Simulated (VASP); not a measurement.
A run of VASP 6.6.1 is set up as follows.

Contents of INCAR:

```
SYSTEM = TiAgN
  PREC = Accurate
  ENCUT = 520
  EDIFF = 1E-6
  ISMEAR = 1
  SIGMA = 0.1
  LREAL = .False.
  LASPH = .True.
  NELM = 120
  ALGO = Normal
  ISIF = 2
  LWAVE = .False.
  LCHARG = .False.
  LDIPOL = .True.
  IDIPOL = 3
  DIPOL = 0.5 0.5 0.453
  GGA = CA
  IBRION = 2
  NSW = 90
  EDIFFG = -0.02
  KPAR = 4
```

The input KPOINTS:

```
regular mesh
0
Gamma
  11 11 1
  0 0 0
```

File POSCAR:

```
TiAgN
1.0
    2.9525243200      0.0000000000      0.0000000000
    0.0000000000      2.9525243200      0.0000000000
    0.0000000000      0.0000000000     26.1128822100
Ti N Ag
4 4 4
Selective dynamics
Direct
    0.0000000000      0.0000000000      0.2297716500  F F F
    0.5000000000      0.5000000000      0.3097226100  T T T
    0.0000000000      0.0000000000      0.3896735700  T T T
    0.5000000000      0.5000000000      0.4696245300  T T T
    0.5000000000      0.5000000000      0.2297716500  F F F
    0.0000000000      0.0000000000      0.3097226100  T T T
    0.5000000000      0.5000000000      0.3896735700  T T T
    0.0000000000      0.0000000000      0.4696245300  T T T
    0.0000000000      0.0000000000      0.5500446100  T T T
    0.5000000000      0.5000000000      0.6234379300  T T T
    0.0000000000      0.0000000000      0.6968312500  T T T
    0.5000000000      0.5000000000      0.7702283500  T T T
```

Potentials or basis: VASP PAW LDA potentials, release 64 (Ti_sv, N, Ag).

The run is started by

```bash
$ cat potpaw_LDA.64/Ti_sv/POTCAR potpaw_LDA.64/N/POTCAR potpaw_LDA.64/Ag/POTCAR > POTCAR
$ mpirun -np 4 vasp_std > vasp.out
```

**Question.** Estimate the band gap on the k mesh.

**Answer.** None (metal or under the smearing width).

**Question.** Predict the energy gained by relaxing.

**Answer.** 14.7 meV/atom.

Final structure:
```
Ti N Ag
1.0
     2.95252    0.00000    0.00000
     0.00000    2.95252    0.00000
     0.00000    0.00000   26.11288
Ti N Ag
4 4 4
Direct
  0.00000 0.00000 0.22977
  0.50000 0.50000 0.30886
  0.00000 0.00000 0.38753
  0.50000 0.50000 0.46647
  0.50000 0.50000 0.22977
  0.00000 0.00000 0.30648
  0.50000 0.50000 0.38930
  0.00000 0.00000 0.46780
  0.00000 0.00000 0.55494
  0.50000 0.50000 0.62571
  0.00000 0.00000 0.69766
  0.50000 0.50000 0.76746
```

The LDA relaxation behind this (12 atoms in its input) needed 34 min of wall time on 4 MPI ranks of Intel Xeon Platinum 8259CL (Skylake/Cascade Lake). The host was shared with other jobs.
